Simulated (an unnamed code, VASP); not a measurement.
# Sb (buckled honeycomb sheet of Sb): VASP beside the unnamed code, part 2 of 2

Wanted: the spread between two codes on one cell, functional and k mesh. Of the first pair: The structure shown is the start of the unnamed-code relaxation below; VASP solves that cell, so the two are compared at the walk's first step.

VASP 6.6.1 and the unnamed code.

So far. Step 4 (Side by side): The forces differ by 83 meV/Å r.m.s., which is 8.5 % of the r.m.s. force of 0.974 eV/Å (both taken over all components). Where the cell holds vacuum, a pressure given here is an average over it and none of the material. Step 5 (unnamed code: relaxation, PBE): This is the run of step 2 again, met here at its other cell.

### Step 8. The unnamed code: relaxation, PBE

Level of this step: the unnamed code beside VASP: Kohn-Sham DFT, plane waves, PBE (unnamed code).

This run makes the geometry at which the two programs are then compared.

The structure compared here is the end of the unnamed-code relaxation.

File input.yaml:

```yaml
crystal:
  lattice:
    - [4.1348022659, 2.944e-07, 0.0]
    - [-2.0674013879, 3.5808436547, 0.0]
    - [0.0, 0.0, 14.5]
  atoms:
    - { symbol: Sb, position: [0.3333333333, 0.6666666667, 0.5561996946] }
    - { symbol: Sb, position: [0.6666666667, 0.3333333333, 0.4438003054] }
kpoints:
  mp_grid: { grid: [7, 7, 1] }
scf:
  occupations: { method: fermi_dirac, width: 0.05 }
  max_iter: 100
hamiltonian:
  xc: pbe
relax:
  adjacent_minimum: "off"
  f_tol: 0.01
  max_steps: 60
  cell: { fix: [c, alpha, beta] }
```

The run is started by

```
> dft run input.yaml --threads 4 --pin off --max-ram 10240MiB --backend cpu --events-out ev --progress --plain --runs-dir out
```

Numbers of over 12 decimals in the logs are rounded to 6 here.

Output:

```text
[...]
Crystal: 2 atoms, lattice volume = 214.688 Å³
Basis set: ecut = 420 eV, 4129 PW (Γ), exchange–correlation on 60×60×200 points (8 copies of the dense FFT grid, shifted against one another)
Bands: 19, of which v1, the nominal top of the filled ones, is band 15 counted from 1 (14 counted from 0)
Symmetry: 12 space group operations
[...]
k-points: 8 of 49
[...]
0.000000       0.000118      -0.000000
        0.000000       0.000000      -0.000376
  P = ⅓ Tr σ = -0.0000 GPa (-0.000 kbar)
--- Relaxed structure (4 steps of the walk, 3 accepted, 1 SCFs on fresh bases) ---
[...]
cell:  # Å, volume = 213.9105 Å³
    - [4.127306, 2.9386175095674024e-7, 0]
    - [-2.063653, 3.574352, 0]
    - [0, 0, 14.5]
  atoms:
    - { symbol: Sb, position: [0.333333, 0.666667, 0.556243] }
    - { symbol: Sb, position: [0.666667, 0.333333, 0.443757] }
[key lines of the parts left out:]
SCF converged after 5 iterations
Free energy (F): -12968.814693 eV
Fermi energy:    -0.210595 eV
```

The job ended after 1.9 s (4 threads of Arm Neoverse V2, shared host; peak memory 0.45 GiB).

### Step 9. VASP: single point, PBE, cell relaxed in part, pair 3

The same cell, functional, mesh and smearing now go to VASP, with its own data sets.

File INCAR:

```
SYSTEM = Sb
PREC = Accurate
ENCUT = 500
EDIFF = 1E-06
NELM = 120
ISMEAR = -1
SIGMA = 0.05
LREAL = .FALSE.
ALGO = Normal
GGA = PE
NBANDS = 11
LORBIT = 11
LWAVE = .FALSE.
LCHARG = .FALSE.
ISIF = 2
LASPH = .TRUE.
GGA_COMPAT = .FALSE.
EFERMI = MIDGAP
```

File POSCAR:

```
Sb
1.0
    4.1273064121      0.0000002939      0.0000000000
   -2.0636534606      3.5743520552      0.0000000000
    0.0000000000      0.0000000000     14.5000000000
Sb
2
Direct
    0.3333333333      0.6666666667      0.5562429193
    0.6666666667      0.3333333333      0.4437570807
```

File KPOINTS:

```
Automatic mesh
0
Gamma
7 7 1
0 0 0
```

PAW data sets: Sb (PBE family, release 64).

The run is started by

```
> mpirun -np 1 vasp_std
```

Output:

```text
[... set-up lines as in an earlier step ...]
 entering main loop
       N       E                     dE             d eps       ncg     rms          rms(c)
DAV:   1     0.496018999564E+02    0.49602E+02   -0.27822E+03   176   0.582E+02
DAV:   2    -0.397772248745E+01   -0.53580E+02   -0.50822E+02   265   0.962E+01
DAV:   3    -0.806350579603E+01   -0.40858E+01   -0.40748E+01   247   0.333E+01
DAV:   4    -0.813987191870E+01   -0.76366E-01   -0.76355E-01   211   0.533E+00
[...]
DAV:  14    -0.809784727701E+01   -0.40506E-04   -0.75545E-07   206   0.394E-03    0.813E-04
DAV:  15    -0.809786024743E+01   -0.12970E-04   -0.85626E-07   191   0.286E-03    0.289E-04
DAV:  16    -0.809786085802E+01   -0.61060E-06   -0.30612E-08   182   0.569E-04
   1 F= -.80978609E+01 E0= -.80978607E+01  d E =-.366042E-06
```

Parts of OUTCAR (step 9):

```text
  Total        0.0343458      0.0343458      0.1332396     -0.0000000      0.0000000      0.0000000
  in kB        0.2572477      0.2572477      0.9979568     -0.0000000      0.0000000      0.0000000
  external PRESSURE =       0.5041508 kB  Pullay stress =       0.0000000 kB

 POSITION                                       TOTAL-FORCE (eV/Angst)
 -----------------------------------------------------------------------------------
     -0.00000      2.38290      8.06552         0.000000      0.000000      0.083350
      2.06365      1.19145      6.43448        -0.000000      0.000000     -0.083350
 -----------------------------------------------------------------------------------
    total drift:                                0.000000     -0.000000     -0.000000

  FREE ENERGIE OF THE ION-ELECTRON SYSTEM (eV)
  ---------------------------------------------------
  free  energy   TOTEN  =        -8.0978608580 eV

  energy  without entropy=       -8.0978604920  energy(sigma->0) =       -8.09786068

[... 3 further parts left out ...]
[key lines of the parts left out:]
E-fermi :  -1.0315
```

### Step 10. Side by side

What differs besides the data sets and the points named for the pairs above, as far as they apply: the data sets hold 30 valence electrons in the unnamed code (on its default PAW (the set named soft_2) files) and 10 in VASP. Total energies have different zeros and are not compared.

The two programs side by side:

```tsv
quantity	unnamed code	VASP	difference
pressure (GPa)	0.00	0.05	-0.05
gap on the k mesh (eV)	1.317	1.323	-0.006
```

Forces (eV/Å; atoms numbered as in POSCAR):

```tsv
atom	unnamed code x, y, z	VASP x, y, z
Sb1	0.000, 0.000, 0.000	0.000, 0.000, 0.083
Sb2	0.000, 0.000, 0.000	0.000, 0.000, -0.083
```

The forces differ by 48 meV/Å r.m.s., where the r.m.s. force is 0.000 eV/Å in the unnamed code and 0.048 eV/Å in VASP: the atoms lie near their places of rest in the unnamed code, so a percentage would say little (all taken over all components). A gap on the mesh is an upper bound, since the band edges may lie between its points. Where the cell holds vacuum, a pressure given here is an average over it and none of the material.

### Step 11. Outcome

| Item | Value |
| --- | --- |
| r.m.s. force difference (single point, PBE, start cell, pair 1) | 8.5 % of the r.m.s. force |
| r.m.s. force difference (single point, PBE, cell relaxed in part, pair 2) | 48 meV/Å |
| r.m.s. force difference (single point, PBE, cell relaxed in part, pair 3) | 48 meV/Å |

**Reading.** The r.m.s. force difference is 48 meV/Å (single point, PBE, cell relaxed in part, pair 2), beyond the 12 meV/Å picked in this series as the mark of a large difference. The data sets hold unlike numbers of valence electrons (30 in the unnamed code and 10 in VASP), so part of the differences may come from the potentials. What causes the difference of the single point, PBE, start cell, pair 1 pair stays open here. What causes the difference of the single point, PBE, cell relaxed in part, pair 2 pair stays open here. What causes the difference of the single point, PBE, cell relaxed in part, pair 3 pair stays open here. 1 further pair of this series is not shown here. Such differences can come from data sets, numerical settings and the points named under the comparisons, not from the functional's error against experiment.

[Lines on the potential files, build, host, timing and source positions are cut from VASP's logs without a mark.]

[Logs are printed without paths, hosts, clocks, repeated set-up lines and the standing remarks that a program may print on its own settings, such as how far it seeks lower states.]

[Hosts, paths, dates, database ids (printed as entryN), source tags and the programs' standing remarks are cut or masked in the printed files.]

[VASP runs that did not converge can be left out without a line of their own.]
